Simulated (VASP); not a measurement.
Method: PBEsol GGA, VASP's PBE PAW potentials (set 64) (plane waves; VASP).

The input files of a VASP run:

**POSCAR**
```
MgSe
1
   -0.0000000000     2.7238224524     2.7238224524
    2.7238224524    -0.0000000000     2.7238224524
    2.7238224524     2.7238224524    -0.0000000000
Mg Se
1 1
Direct
  0.0000000000   0.0000000000   0.0000000000
  0.5000000000   0.5000000000   0.5000000000
```

### INCAR
```
ALGO = Normal
EDIFF = 1E-8
ENCUT = 400
GGA = PS
IBRION = 8
ISMEAR = 0
LASPH = .True.
LCHARG = .False.
LEPSILON = .True.
LMAXMIX = 4
LREAL = .False.
LWAVE = .False.
NELM = 100
NSW = 1
PREC = Accurate
SIGMA = 0.01
SYSTEM = MgSe
```

KPOINTS:
```
Regular mesh
0
gamma
  8 8 8
```

POTCAR, in this order: Mg Se (PBE.64 set). Program: vasp_std.

Output

### OUTCAR
```
 ion  position               nearest neighbor table
   1  0.000  0.000  0.000-   2 2.72   2 2.72   2 2.72   2 2.72   2 2.72   2 2.72
   2  0.500  0.500  0.500-   1 2.72   1 2.72   1 2.72   1 2.72   1 2.72   1 2.72
  LATTYP: Found a face centered cubic cell.
 ALAT       =     5.4476449048
 Subroutine PRICEL returns:
 Original cell was already a primitive cell.
 Subroutine GETGRP returns: Found 48 space group operations
The static configuration has the point symmetry O_h .
The dynamic configuration has the point symmetry O_h .
 Subroutine INISYM returns: Found 48 space group operations
 Subroutine IBZKPT returns following result:
 Found     29 irreducible k-points:

 Following reciprocal coordinates:
            Coordinates               Weight
  0.000000  0.000000  0.000000      1.000000
  0.125000  0.000000  0.000000      8.000000
  0.250000  0.000000  0.000000      8.000000
  0.375000  0.000000  0.000000      8.000000
  0.500000  0.000000  0.000000      4.000000
  0.125000  0.125000  0.000000      6.000000
  0.250000  0.125000  0.000000     24.000000
  0.375000  0.125000  0.000000     24.000000
  0.500000  0.125000  0.000000     24.000000
...
```

**OUTCAR**
```


 HEAD OF MICROSCOPIC STATIC DIELECTRIC TENSOR (INDEPENDENT PARTICLE, excluding Hartree and local field effects)
 ------------------------------------------------------
           7.396135    -0.000000     0.000000
           0.000000     7.396135     0.000000
          -0.000000     0.000000     7.396135
 ------------------------------------------------------

 MACROSCOPIC STATIC DIELECTRIC TENSOR (including local field effects in DFT)
 ------------------------------------------------------
           6.769194     0.000000    -0.000000
           0.000000     6.769194    -0.000000
           0.000000    -0.000000     6.769194
 ------------------------------------------------------

 PIEZOELECTRIC TENSOR (including local field effects)  for field in x, y, z        (e  Angst)
          XX          YY          ZZ          XY          YZ          ZX
  --------------------------------------------------------------------------------
  x     0.00000     0.00000     0.00000     0.00000     0.00000     0.00000
  y     0.00000     0.00000     0.00000     0.00000     0.00000     0.00000
  z     0.00000     0.00000     0.00000     0.00000     0.00000     0.00000

 PIEZOELECTRIC TENSOR (including local field effects)  for field in x, y, z        (C/m^2)
          XX          YY          ZZ          XY          YZ          ZX
  --------------------------------------------------------------------------------
  x     0.00000     0.00000     0.00000     0.00000     0.00000     0.00000
  y     0.00000     0.00000     0.00000     0.00000     0.00000     0.00000
  z     0.00000     0.00000     0.00000     0.00000     0.00000     0.00000

 BORN EFFECTIVE CHARGES (including local field effects) (in |e|, cummulative output)
 ---------------------------------------------------------------------------------
 ion    1
    1     2.43514     0.00000    -0.00000
    2    -0.00000     2.43514     0.00000
    3    -0.00000    -0.00000     2.43514
 ion    2
    1    -2.43514    -0.00000     0.00000
    2     0.00000    -2.43514    -0.00000
    3     0.00000     0.00000    -2.43514
```
(Selected blocks of OUTCAR.)

The dielectric response may not be converged in the k-mesh; for small gaps it tends to come out too large.

The compound is MgSe in the rock salt structure. It was relaxed first.
